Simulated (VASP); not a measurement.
Method: PBE GGA, VASP's PBE PAW potentials (set 64) (plane waves; VASP).

VASP ran on this input.

### INCAR
```
! general
SYSTEM  = Re(001) slab
PREC    = Normal
ENCUT   = 400
LREAL   = .FALSE.
LASPH   = .TRUE.

! electronic loop
EDIFF   = 1E-6
NELM    = 100
NELMIN  = 4
ALGO    = Normal
LMAXMIX = 6

! smearing
ISMEAR  = 1
SIGMA   = 0.1

! functional
GGA     = PE

! output
LWAVE   = .FALSE.
LCHARG  = .FALSE.
LORBIT  = 11
LVHAR   = .TRUE.

! other
LDIPOL  = .TRUE.
IDIPOL  = 3
DIPOL   = 0.5 0.5 0.5
```

POSCAR:
```
Re(001) slab
1
    2.7723894834     0.0000000000     0.0000000000
   -1.3861947417     2.4009596068     0.0000000000
    0.0000000000     0.0000000000    33.0307490005
Re
8
Direct
  0.6666670000   0.3333330000   0.3282318118
  0.3333330000   0.6666670000   0.2645271114
  0.6666670000   0.3333330000   0.4648093443
  0.3333330000   0.6666670000   0.3988859461
  0.6666670000   0.3333330000   0.6011140539
  0.3333330000   0.6666670000   0.5351906557
  0.6666670000   0.3333330000   0.7354728886
  0.3333330000   0.6666670000   0.6717681882
```

**KPOINTS**
```
K-points
0
Gamma
11 11 1
0 0 0
```

POTCAR, in this order: Re (PBE.64 set). Program: vasp_std. Read from the step before: WAVECAR.

Output

File OSZICAR:
```
       N       E                     dE             d eps       ncg     rms          rms(c)
DAV:   1    -0.972881055397E+02   -0.97288E+02   -0.40298E-01  2112   0.980E+00    0.111E+00
DAV:   2    -0.101037873389E+03   -0.37498E+01   -0.26068E+01  2112   0.799E+01    0.784E+00
DAV:   3    -0.969728627510E+02    0.40650E+01   -0.13323E+01  2042   0.633E+01    0.172E+00
DAV:   4    -0.971334466306E+02   -0.16058E+00   -0.17686E+00  1974   0.150E+01    0.752E-01
DAV:   5    -0.971692868487E+02   -0.35840E-01   -0.50630E-01  2104   0.356E+00    0.432E-01
DAV:   6    -0.971895889018E+02   -0.20302E-01   -0.20782E-01  2064   0.196E+00    0.195E-01
DAV:   7    -0.972000219416E+02   -0.10433E-01   -0.11648E-01  2072   0.115E+00    0.873E-02
DAV:   8    -0.972061445389E+02   -0.61226E-02   -0.60747E-02  2032   0.926E-01    0.629E-02
DAV:   9    -0.972096222653E+02   -0.34777E-02   -0.35515E-02  2080   0.426E-01    0.470E-02
DAV:  10    -0.972115585886E+02   -0.19363E-02   -0.19969E-02  1928   0.353E-01    0.535E-02
DAV:  11    -0.972126836978E+02   -0.11251E-02   -0.11387E-02  1776   0.157E-01    0.607E-02
DAV:  12    -0.972133923336E+02   -0.70864E-03   -0.70551E-03  1224   0.126E-01    0.715E-02
DAV:  13    -0.972138592083E+02   -0.46687E-03   -0.45862E-03  1128   0.768E-02    0.800E-02
DAV:  14    -0.972141609724E+02   -0.30176E-03   -0.29921E-03  1128   0.747E-02    0.874E-02
DAV:  15    -0.972145119837E+02   -0.35101E-03   -0.23699E-03  1104   0.126E-01    0.103E-01
DAV:  16    -0.972148691265E+02   -0.35714E-03   -0.17491E-03  1712   0.113E-01    0.124E-01
DAV:  17    -0.972149646094E+02   -0.95483E-04   -0.10476E-03  1576   0.851E-02    0.124E-01
DAV:  18    -0.972150627304E+02   -0.98121E-04   -0.79403E-04  1888   0.223E-01    0.163E-01
DAV:  19    -0.972155926459E+02   -0.52992E-03   -0.88636E-04  1952   0.289E-01    0.203E-01
DAV:  20    -0.972160014307E+02   -0.40878E-03   -0.61138E-04  1680   0.163E-01    0.214E-01
DAV:  21    -0.972161026747E+02   -0.10124E-03   -0.37062E-04  1824   0.131E-01    0.201E-01
DAV:  22    -0.972156185537E+02    0.48412E-03   -0.28285E-04  1176   0.226E-01    0.178E-01
DAV:  23    -0.972153349227E+02    0.28363E-03   -0.18619E-04  1696   0.125E-01    0.162E-01
DAV:  24    -0.972154260304E+02   -0.91108E-04   -0.68033E-05  1607   0.122E-01    0.174E-01
DAV:  25    -0.972153699802E+02    0.56050E-04   -0.32163E-05   882   0.425E-02    0.169E-01
DAV:  26    -0.972153743523E+02   -0.43721E-05   -0.20375E-05   882   0.267E-02    0.174E-01
DAV:  27    -0.972153673857E+02    0.69666E-05   -0.14297E-05   866   0.204E-02    0.170E-01
DAV:  28    -0.972153672739E+02    0.11186E-06   -0.10147E-05   855   0.170E-02    0.173E-01
DAV:  29    -0.972153781462E+02   -0.10872E-04   -0.77208E-06   855   0.164E-02    0.171E-01
DAV:  30    -0.972153523967E+02    0.25749E-04   -0.68785E-06   855   0.181E-02    0.171E-01
DAV:  31    -0.972153495782E+02    0.28185E-05   -0.41368E-06   831   0.217E-02    0.171E-01
DAV:  32    -0.972153217673E+02    0.27811E-04   -0.36352E-06   855   0.206E-02    0.168E-01
DAV:  33    -0.972153246398E+02   -0.28725E-05   -0.20611E-06   798   0.204E-02    0.171E-01
DAV:  34    -0.972152689693E+02    0.55670E-04   -0.33966E-06   697   0.447E-02    0.165E-01
DAV:  35    -0.972151977499E+02    0.71219E-04   -0.63366E-06   838   0.391E-02    0.159E-01
DAV:  36    -0.972149832301E+02    0.21452E-03   -0.67454E-05  1041   0.114E-01    0.142E-01
DAV:  37    -0.972146836934E+02    0.29954E-03   -0.24451E-04  1800   0.207E-01    0.115E-01
DAV:  38    -0.972146386719E+02    0.45022E-04   -0.55203E-05  1661   0.685E-02    0.110E-01
DAV:  39    -0.972146548756E+02   -0.16204E-04   -0.70509E-06   968   0.472E-02    0.112E-01
DAV:  40    -0.972146543536E+02    0.52202E-06   -0.37027E-06   936   0.186E-02
   1 F= -.97214654E+02 E0= -.97214593E+02  d E =-.184808E-03
```

**OUTCAR**
```
------------------------ aborting loop because EDIFF is reached ----------------------------------------
  FORCE on cell =-STRESS in cart. coord.  units (eV):
  Direction    XX          YY          ZZ          XY          YZ          ZX
  --------------------------------------------------------------------------------------
  Total       -2.8680530     -2.8680527     -1.3513541      0.0000000      0.0000000     -0.0000000
  in kB      -20.8997087    -20.8997067     -9.8474150      0.0000000      0.0000000     -0.0000000
  external PRESSURE =     -17.2156101 kB  Pullay stress =       0.0000000 kB
  volume of cell :      219.87
      direct lattice vectors                 reciprocal lattice vectors
     2.772389483  0.000000000  0.000000000     0.360699680  0.208250067  0.000000000
    -1.386194742  2.400959607  0.000000000     0.000000000  0.416500135  0.000000000
     0.000000000  0.000000000 33.030749001     0.000000000  0.000000000  0.030274821
 POSITION                                       TOTAL-FORCE (eV/Angst)
 -----------------------------------------------------------------------------------
      1.38620      0.80032     10.84174         0.000000     -0.000000     -0.017917
     -0.00000      1.60064      8.73753        -0.000000      0.000000      0.041717
      1.38620      0.80032     15.35300         0.000000     -0.000000     -0.002694
     -0.00000      1.60064     13.17550        -0.000000     -0.000000      0.009033
      1.38620      0.80032     19.85525         0.000000      0.000000     -0.009033
     -0.00000      1.60064     17.67775        -0.000000      0.000000      0.002694
      1.38620      0.80032     24.29322        -0.000000      0.000000     -0.041717
     -0.00000      1.60064     22.18901        -0.000000      0.000000      0.017917
 -----------------------------------------------------------------------------------
    total drift:                                0.000000     -0.000000      0.000000
  FREE ENERGIE OF THE ION-ELECTRON SYSTEM (eV)
  ---------------------------------------------------
  free  energy   TOTEN  =       -97.2146543536 eV

  energy  without entropy=      -97.2144695452  energy(sigma->0) =      -97.21459275

 total charge

# of ion       s       p       d       tot
------------------------------------------
    1        0.622   0.679   4.845   6.146
    2        0.626   0.521   4.832   5.979
    3        0.619   0.654   4.816   6.089
    4        0.618   0.660   4.806   6.084
    5        0.618   0.660   4.806   6.084
    6        0.619   0.654   4.816   6.089
    7        0.626   0.521   4.832   5.979
    8        0.622   0.679   4.845   6.146
--------------------------------------------------
tot          4.969   5.028  38.597  48.594
```
(Selected blocks of OUTCAR.)

The cell is a thin slab with vacuum, built from Re (hcp): (001) face. VASP warned that the highest band is occupied, so more bands are needed.
